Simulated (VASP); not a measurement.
C on the Si site in a 216-atom supercell of Si (diamond). Calculation: PBE GGA, VASP's PBE PAW potentials (set 64) (plane waves; VASP). Settings: PREC = Normal, LREAL = Auto, EDIFF = 1E-5, 400 eV cut-off, 1×1×1 Γ-centred mesh, Gaussian smearing of 0.050 eV, potentials Si C.

The supercell is sampled at Γ alone, which is coarse: total energies, pressure and levels can be off, energies of defects by several tenths of an eV.

The cell is small, and no image-charge or alignment corrections are applied, so charged states are rough. Cells without a magnetic element ran without spin where the electron count is even or the host is a metal, so triplet states are missed.

```
charge q  E(defect, q) − E(host) (eV)
--------  ---------------------------
+1                             -7.954
0                              -2.331
```

In the host supercell the valence-band maximum lies at 5.628 eV and the gap is 0.75 eV.

Problem. With the elements' solids or diatomic molecules as reservoirs, the host's own from the same supercell (μ(C) = -9.235 eV, μ(Si) = -5.411 eV), what is the formation energy of the neutral defect?

Solution. E_f = -2.331 − (-9.235) + (-5.411) = 1.49 eV.

Problem. Where do the levels between neighbouring charge states lie, counted from the valence-band maximum?

Solution. With ε(q/q−1) = E(q−1) − E(q) − E_VBM: ε(+1/0) = -0.01 eV, at or beyond a band edge, where the carrier sits in the host's band. Further states are not part of this set, so this doesn't settle which are stable.

Runs of the series that failed, ran out of time, didn't relax or are held back are left out.

For the +1 state the total moment is imposed (NUPDOWN = 1); the neutral cell ran without spin.
